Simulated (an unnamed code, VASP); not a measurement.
## Two plane-wave programs on WSeS

File INCAR:

```
PREC     = Accurate       # precision mode
ENCUT    = 520            # plane-wave cutoff, eV
EDIFF    = 1E-6           # SCF threshold, eV
ISMEAR   = 0              # smearing method
SIGMA    = 0.04           # smearing width, eV
LREAL    = F              # projectors in reciprocal space
LASPH    = T              # aspherical terms in the spheres
NELM     = 100            # most SCF steps
ALGO     = Normal         # electronic algorithm
ISIF     = 2              # what is computed and relaxed
LWAVE    = F              # write WAVECAR
LCHARG   = F              # write CHGCAR
LDIPOL   = T            
IDIPOL   = 3            
DIPOL    = 0.5 0.5 0.360
GGA      = PS             # functional
IVDW     = 13             # dispersion correction
NBANDS   = 20             # bands
```

File KPOINTS:

```
Automatic mesh
0
Gamma
  12 12 1
```

The input POSCAR:

```
WSeS
1.0
    3.2366367236      0.0000000000      0.0000000000
   -1.6183183618      2.8030096255      0.0000000000
    0.0000000000      0.0000000000     25.9800000000
S W Se
1 1 1
Direct
    0.6666666667      0.3333333333      0.2988726817
    0.3333333333      0.6666666667      0.3573999361
    0.6666666667      0.3333333333      0.4224222621
```

Input for the unnamed code:

```yaml
crystal:
  lattice:
    - [3.2366367236, 0.0, 0.0]
    - [-1.6183183618, 2.8030096255, 0.0]
    - [0.0, 0.0, 25.98]
  atoms:
    - { symbol: S, position: [0.6666666667, 0.3333333333, 0.2988726817] }
    - { symbol: W, position: [0.3333333333, 0.6666666667, 0.3573999361] }
    - { symbol: Se, position: [0.6666666667, 0.3333333333, 0.4224222621] }
basis:
  ecutwfc: 420
kpoints:
  mp_grid: { grid: [12, 12, 1] }
hamiltonian:
  xc: pbesol
  dispersion: d4
  pseudopotentials: { kind: paw, paw: { folder: soft_1 } }
scf:
  occupations: { method: gaussian, width: 0.04 }
  n_extra_bands: 7
  max_iter: 160
output:
  forces: true
  eigenvalues: true
  write_density: true
  write_potential: true
  elf: true
  volumetric_format: npy
efield:
  axis: 3
  dipole_correction: true
```

Alike in both runs: task single point; functional PBEsol; dispersion D4; k mesh 12 × 12 × 1; occupations gaussian, width 0.04 eV; no spin polarisation.

|  | VASP | unnamed code |
| --- | --- | --- |
| version | VASP 6.6.1 | unnamed code |
| potentials or method | VASP PAW PBE potentials, release 64 (S, W_sv, Se) | scalar-relativistic, plane waves, PAW |
| plane-wave cutoff (eV) | 520 | 420 |
| valence electrons in the cell | 26 | 36 |

```tsv
	VASP	unnamed code	unnamed code less VASP
gap on the k mesh at the Fermi level (eV)	1.70	1.70	+0.001
least direct gap on the mesh (eV)	1.70	1.70	+0.001
rms of the force components (eV/Å)	0.050	0.027	-0.0237
```

Atom by atom the forces differ by 0.024 eV/Å (rms over components). The functional is the same, so the differences come from potentials, cutoffs and numerics. The two sets of potentials don't hold the same shells in valence. The unnamed code warned: «pseudo_functional_mismatch».

Caveats: the PAW data sets were made with another functional, which shifts forces and pressure a little (VASP); spin-orbit coupling is left out, which moves the levels of the heavy elements. As with any semilocal functional, this PBEsol gap is likely too small.

Run times:

|  | unnamed code | VASP |
| --- | --- | --- |
| wall time | 4.5 s | not given |
| run on | 2 threads | 1 core |
| processor | Intel Xeon 6975P-C (Granite Rapids) | Intel Xeon Platinum 8488C (Sapphire Rapids) |
| launch command | `dft run input.yaml --threads 2 --pin off --max-ram 5120MiB --backend cpu --events-out ev --progress --plain --runs-dir out` | `mpirun -np 1 vasp_std > vasp.out` |

Each run was timed once on a host shared with other jobs, which can slow it. A time includes anything else that the run computed. The unnamed code was a development build. These times show the scale of the cost.
